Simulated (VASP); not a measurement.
# LaZn (Pm-3m) in VASP: a series of runs

The runs below take LaZn through single point, with PBEsol.

Everything below comes from runs of VASP 6.6.1. Logs are shortened: lines on timing, memory, paths and dates and some standing lists are left out, and cuts for length are marked.

### Step 1. The cell of the first run

The structure is cubic, space group Pm-3m (No. 221). The conventional cell has a = 3.689 Å, b = 3.689 Å, c = 3.689 Å, α = 90.00°, β = 90.00°, γ = 90.00°. La (site symmetry m-3m) has 8 Zn at 3.19 Å and 6 La at 3.69 Å within 4.2 Å. Zn (site symmetry m-3m) has 8 La at 3.19 Å and 6 Zn at 3.69 Å within 4.2 Å.

### Step 2. Single point, PBEsol

Input file INCAR:

```
SYSTEM = LaZn
PREC = Accurate
ENCUT = 500
EDIFF = 1E-6
ISMEAR = 0
SIGMA = 0.1
LREAL = .False.
LASPH = .True.
NELM = 200
ALGO = Normal
ISIF = 2
LWAVE = .False.
LCHARG = .False.
GGA = PS
NBANDS = 18
GGA_COMPAT = .False.
LMAXMIX = 6
```

Input file KPOINTS:

```
Automatic mesh
0
Gamma
  6 6 6
  0 0 0
```

Input file POSCAR:

```
LaZn
1.0
    3.6891792694      0.0000000000      0.0000000000
    0.0000000000      3.6891792694      0.0000000000
    0.0000000000      0.0000000000      3.6891792694
La Zn
1 1
Direct
    0.0000000000      0.0000000000      0.0000000000
    0.5000000000      0.5000000000      0.5000000000
```

Potentials or basis: VASP PAW PBE potentials, release 64 (La, Zn).

The run is started by

```sh
cat potpaw_PBE.64/La/POTCAR potpaw_PBE.64/Zn/POTCAR > POTCAR
mpirun -np 1 vasp_std > vasp.out
```

OUTCAR:

```text
SYSTEM = LaZn
   PREC = Accurate
   ENCUT = 500
   EDIFF = 1E-6
   ISMEAR = 0
   LREAL = .False.
   LASPH = .True.
   NELM = 200
   ISIF = 2
   GGA = PS

 ion  position               nearest neighbor table
   1  0.000  0.000  0.000-   2 3.19   2 3.19   2 3.19   2 3.19   2 3.19   2 3.19   2 3.19   2 3.19

   2  0.500  0.500  0.500-   1 3.19   1 3.19   1 3.19   1 3.19   1 3.19   1 3.19   1 3.19   1 3.19

  LATTYP: Found a simple cubic cell.
 ALAT       =     3.6891792694

  Lattice vectors:

 A1 = (   3.6891792694,   0.0000000000,   0.0000000000)
 A2 = (   0.0000000000,   3.6891792694,   0.0000000000)
 A3 = (   0.0000000000,   0.0000000000,   3.6891792694)

Analysis of symmetry for initial positions (statically):
=====================================================================
 Subroutine PRICEL returns:
 Original cell was already a primitive cell.

 Routine SETGRP: Setting up the symmetry group for a
 simple cubic supercell.

 Subroutine GETGRP returns: Found 48 space group operations
 (whereof 48 operations were pure point group operations)
 out of a pool of 48 trial point group operations.

The static configuration has the point symmetry O_h .

Analysis of symmetry for dynamics (positions and initial velocities):
=====================================================================
 Subroutine PRICEL returns:
 Original cell was already a primitive cell.

 Routine SETGRP: Setting up the symmetry group for a
 simple cubic supercell.

 Subroutine GETGRP returns: Found 48 space group operations
 (whereof 48 operations were pure point group operations)
 out of a pool of 48 trial point group operations.

The dynamic configuration has the point symmetry O_h .

 Subroutine INISYM returns: Found 48 space group operations
 (whereof 48 operations are pure point group operations),
 and found     1 'primitive' translations

----------------------------------------------------------------------------------------

                                     Primitive cell

  volume of cell :      50.2099

  direct lattice vectors                    reciprocal lattice vectors
     3.689179269  0.000000000  0.000000000     0.271063000  0.000000000  0.000000000
     0.000000000  3.689179269  0.000000000     0.000000000  0.271063000  0.000000000
     0.000000000  0.000000000  3.689179269     0.000000000  0.000000000  0.271063000

  length of vectors
     3.689179269  3.689179269  3.689179269     0.271063000  0.271063000  0.271063000

  position of ions in fractional coordinates (direct lattice)
     0.000000000  0.000000000  0.000000000
     0.500000000  0.500000000  0.500000000

  ion indices of the primitive-cell ions
   primitive index   ion index
                 1           1
                 2           2

----------------------------------------------------------------------------------------

 KPOINTS: Automatic mesh

Automatic generation of k-mesh.
 Grid dimensions read from file:
 generate k-points for:    6    6    6

 Generating k-lattice:

  Cartesian coordinates                     Fractional coordinates (reciprocal lattice)
     0.045177167  0.000000000  0.000000000     0.166666667  0.000000000  0.000000000
     0.000000000  0.045177167  0.000000000     0.000000000  0.166666667  0.000000000
     0.000000000  0.000000000  0.045177167     0.000000000  0.000000000  0.166666667

  Length of vectors
     0.045177167  0.045177167  0.045177167

  Shift w.r.t. Gamma in fractional coordinates (k-lattice)
     0.000000000  0.000000000  0.000000000

 Subroutine IBZKPT returns following result:
 ===========================================

 Found     20 irreducible k-points:

 Following reciprocal coordinates:
            Coordinates               Weight
  0.000000  0.000000  0.000000      1.000000
  0.166667  0.000000  0.000000      6.000000
  0.333333  0.000000  0.000000      6.000000
  0.500000  0.000000  0.000000      3.000000
  0.166667  0.166667  0.000000     12.000000
  0.333333  0.166667  0.000000     24.000000
[... 12 lines left out ...]
  0.500000  0.500000  0.333333      6.000000
  0.500000  0.500000  0.500000      1.000000
   k-points           NKPTS =     20   k-points in BZ     NKDIM =     20   number of bands    NBANDS=     18
   number of dos      NEDOS =    301   number of ions     NIONS =      2
   total plane-waves  NPLWV =  21952
   dimension x,y,z NGX =    28 NGY =   28 NGZ =   28
   dimension x,y,z NGXF=    56 NGYF=   56 NGZF=   56
   ions per type =               1   1
   NGX,Y,Z   is equivalent  to a cutoff of  12.62, 12.62, 12.62 a.u.
   NGXF,Y,Z  is equivalent  to a cutoff of  25.24, 25.24, 25.24 a.u.
 SYSTEM =  LaZn
   PREC   = accura    normal or accurate (medium, high low for compatibility)
   ISTART =      0    job   : 0-new  1-cont  2-samecut
   ICHARG =      2    charge: 1-file 2-atom 10-const
   ISPIN  =      1    spin polarized calculation?
   LNONCOLLINEAR =      F non collinear calculations
   LSORBIT =      F    spin-orbit coupling
   LASPH  =      T    aspherical Exc in radial PAW
   ENCUT  =  500.0 eV  36.75 Ry    6.06 a.u.   6.73  6.73  6.73*2*pi/ulx,y,z
   NELM   =    200;   NELMIN=  2; NELMDL= -5     # of ELM steps
   EDIFF  = 0.1E-05   stopping-criterion for ELM
   LREAL  =      F    real-space projection
   EDIFFG = 0.1E-04   stopping-criterion for IOM
   NSW    =      0    number of steps for IOM
   IBRION =     -1    ionic relax: 0-MD 1-quasi-New 2-CG
   NFREE  =      0    steps in history (QN), initial steepest desc. (CG)
   ISIF   =      2    stress and relaxation
   ISYM   =      2    0-nonsym 1-usesym 2-fastsym
   POTIM  = 0.5000    time-step for ionic-motion
   TEBEG  =    0.0;   TEEND  =   0.0 temperature during run
   PSTRESS=    0.0 pullay stress
   NELECT =      23.0000    total number of electrons
   NUPDOWN=      -1.0000    fix difference up-down
   EMIN   =  10.00;   EMAX   =-10.00  energy-range for DOS
   EFERMI =   0.00;   METHOD = LEGACY
   ISMEAR =     0;   SIGMA  =   0.10  broadening in eV -4-tet -1-fermi 0-gaus
   EFERMI_NEDOS =   21; number of points for ismear=-14 and -15
   IALGO  =     38    algorithm
   IMIX   =      4    mixing-type and parameters
     AMIX     =   0.40;   BMIX     =  1.00
     AMIX_MAG =   1.60;   BMIX_MAG =  1.00
  volume/ion in A,a.u.               =      25.10       169.42
  Fermi-wavevector in a.u.,A,eV,Ry     =   1.261985  2.384807 21.668738  1.592607
  Thomas-Fermi vector in A             =   2.395417
   LORBIT       =      0    0 simple, 1 ext, 2 COOP (PROOUT), +10 PAW based schemes
   GGA     = PS    functional components
   LHFCALC =     F    Hartree Fock is set to
   AEXX    =    0.0000 exact exchange contribution
   IVDW    =     0    specifies the selected vdW correction
   LEPSILON=     F    determine dielectric tensor
   LRPA    =     F    only Hartree local field effects (RPA)
 non-spin polarized calculation
 Gauss-broadening in eV      SIGMA  =   0.10
  energy-cutoff  :      500.00
  volume of cell :       50.21
 maximum number of plane-waves:      1328
 NGX is ok and might be reduce to    28
   NGX = 13   NGY = 13   NGZ = 13

 number of electron      23.0000016 magnetization

 Free energy of the ion-electron system (eV)
  ---------------------------------------------------
  ext. energy  EPLUGINS =         0.00000000
  ---------------------------------------------------
  free energy    TOTEN  =        -7.49486331 eV

  energy without entropy =       -7.47992634  energy(sigma->0) =       -7.48739483

 E-fermi :   6.4728     XC(G=0): -10.4785

 val. band max:        6.4061203805   @ k =   0.3333   0.0000   0.0000
 cond. band min:       6.4885387593   @ k =   0.5000   0.5000   0.3333
 fundamental gap:      0.0824183788
 Fermi energy:         6.4728068715

 k-point     1 :       0.0000    0.0000    0.0000
  band No.  band energies     occupation
      1     -26.1804      2.00000
      2      -9.4880      2.00000
      3      -9.4880      2.00000
      4      -9.4880      2.00000
      5      -0.5501      2.00000
      6      -0.5501      2.00000
[... 10 lines left out ...]
     17       8.5964      0.00000
     18       8.5964      0.00000

 k-point     2 :       0.1667    0.0000    0.0000
  band No.  band energies     occupation
      1     -26.1596      2.00000
      2      -9.7557      2.00000
      3      -9.4661      2.00000
      4      -9.4661      2.00000
      5      -0.5360      2.00000
      6      -0.4951      2.00000
[... 10 lines left out ...]
     17       8.6142      0.00000
     18       8.6157      0.00000

 k-point     3 :       0.3333    0.0000    0.0000
  band No.  band energies     occupation
      1     -26.1175      2.00000
      2     -10.2421      2.00000
      3      -9.4219      2.00000
      4      -9.4219      2.00000
      5      -0.5078      2.00000
      6      -0.3917      2.00000
[... 10 lines left out ...]
     17       8.6574      0.00000
     18       8.6582      0.00000

 k-point     4 :       0.5000    0.0000    0.0000
  band No.  band energies     occupation
      1     -26.0961      2.00000
      2     -10.4658      2.00000
      3      -9.3995      2.00000
      4      -9.3995      2.00000
      5      -0.4936      2.00000
      6      -0.3796      2.00000
[... 10 lines left out ...]
     17       8.6782      0.00000
     18       8.7528      0.00000

 k-point     5 :       0.1667    0.1667    0.0000
  band No.  band energies     occupation
      1     -26.1391      2.00000
      2      -9.7507      2.00000
      3      -9.7011      2.00000
      4      -9.4436      2.00000
      5      -0.5083      2.00000
      6      -0.4650      2.00000
[... 10 lines left out ...]
     17       8.6316      0.00000
     18       8.6713      0.00000

 k-point     6 :       0.3333    0.1667    0.0000
  band No.  band energies     occupation
      1     -26.0975      2.00000
      2     -10.2014      2.00000
      3      -9.6647      2.00000
      4      -9.3980      2.00000
      5      -0.4867      2.00000
      6      -0.4174      2.00000
[... 10 lines left out ...]
     17       8.6822      0.00000
     18       8.7301      0.00000

 k-point     7 :       0.5000    0.1667    0.0000
  band No.  band energies     occupation
      1     -26.0764      2.00000
      2     -10.4195      2.00000
      3      -9.6351      2.00000
      4      -9.3749      2.00000
      5      -0.4781      2.00000
      6      -0.4209      2.00000
[... 10 lines left out ...]
     17       8.7081      0.00000
     18       8.7437      0.00000

 k-point     8 :       0.3333    0.3333    0.0000
  band No.  band energies     occupation
      1     -26.0571      2.00000
      2     -10.1371      2.00000
      3     -10.0932      2.00000
      4      -9.3497      2.00000
      5      -0.4840      2.00000
      6      -0.4628      2.00000
[... 10 lines left out ...]
     17       8.7678      0.00000
     18       8.8591      0.00000
[... 145 lines left out ...]
     17       8.8597      0.00000
     18       8.8793      0.00000

 k-point    16 :       0.5000    0.5000    0.1667
  band No.  band energies     occupation
      1     -25.9972      2.00000
      2     -10.2433      2.00000
      3     -10.2433      2.00000
      4      -9.5267      2.00000
      5      -0.4763      2.00000
      6      -0.4481      2.00000
[... 10 lines left out ...]
     17       8.9230      0.00000
     18       8.9440      0.00000

 k-point    17 :       0.3333    0.3333    0.3333
  band No.  band energies     occupation
      1     -25.9981      2.00000
      2     -10.0376      2.00000
      3     -10.0023      2.00000
      4     -10.0023      2.00000
      5      -0.4671      2.00000
      6      -0.4056      2.00000
[... 10 lines left out ...]
     17       8.8455      0.00000
     18       8.9533      0.00000

 k-point    18 :       0.5000    0.3333    0.3333
  band No.  band energies     occupation
      1     -25.9781      2.00000
      2     -10.2156      2.00000
      3      -9.9877      2.00000
      4      -9.9713      2.00000
      5      -0.4537      2.00000
      6      -0.4230      2.00000
[... 10 lines left out ...]
     17       8.8943      0.00000
     18       8.9668      0.00000

 k-point    19 :       0.5000    0.5000    0.3333
  band No.  band energies     occupation
      1     -25.9583      2.00000
      2     -10.1783      2.00000
      3     -10.1783      2.00000
      4      -9.9481      2.00000
      5      -0.4064      2.00000
      6      -0.4051      2.00000
[... 10 lines left out ...]
     17       8.9153      0.00000
     18       8.9303      0.00000

 k-point    20 :       0.5000    0.5000    0.5000
  band No.  band energies     occupation
      1     -25.9387      2.00000
      2     -10.1453      2.00000
      3     -10.1453      2.00000
      4     -10.1453      2.00000
      5      -0.3787      2.00000
      6      -0.3787      2.00000
[... 10 lines left out ...]
     17       8.9233      0.00000
     18       8.9233      0.00000

------------------------ aborting loop because EDIFF is reached ----------------------------------------

  FORCE on cell =-STRESS in cart. coord.  units (eV):
  Direction    XX          YY          ZZ          XY          YZ          ZX
  --------------------------------------------------------------------------------------
  -------------------------------------------------------------------------------------
  Total       -0.0032675     -0.0032675     -0.0032675     -0.0000000      0.0000000      0.0000000
  in kB       -0.1042656     -0.1042656     -0.1042656     -0.0000000      0.0000000      0.0000000
  external PRESSURE =      -0.1042656 kB  Pullay stress =       0.0000000 kB

 VOLUME and BASIS-vectors are now :
 -----------------------------------------------------------------------------
  energy-cutoff  :      500.00
  volume of cell :       50.21
      direct lattice vectors                 reciprocal lattice vectors
     3.689179269  0.000000000  0.000000000     0.271063000  0.000000000  0.000000000
     0.000000000  3.689179269  0.000000000     0.000000000  0.271063000  0.000000000
     0.000000000  0.000000000  3.689179269     0.000000000  0.000000000  0.271063000

 POSITION                                       TOTAL-FORCE (eV/Angst)
 -----------------------------------------------------------------------------------
      0.00000      0.00000      0.00000         0.000000      0.000000      0.000000
      1.84459      1.84459      1.84459         0.000000      0.000000      0.000000
 -----------------------------------------------------------------------------------
    total drift:                                0.000000      0.000000      0.000000

  FREE ENERGIE OF THE ION-ELECTRON SYSTEM (eV)
  ---------------------------------------------------
  free  energy   TOTEN  =        -7.4948633143 eV

  energy  without entropy=       -7.4799263439  energy(sigma->0) =       -7.48739483
```

Wall time 22 s (1 thread of Intel Xeon Platinum 8375C at 2.90GHz (Ice Lake), shared host); peak memory 0.18 GiB.

Results:

```yaml
Free_energy: -7.4949 eV
Pressure: 0.0 GPa
Band_gap_on_the_k_mesh: zero (an odd number of electrons rules out a gap without spin polarisation)
```

Caveat: the PAW data sets were made with another functional, which shifts forces and pressure a little; spin-orbit coupling is left out, which moves the levels of the heavy elements.

(Part 1 of 2 ends here.)
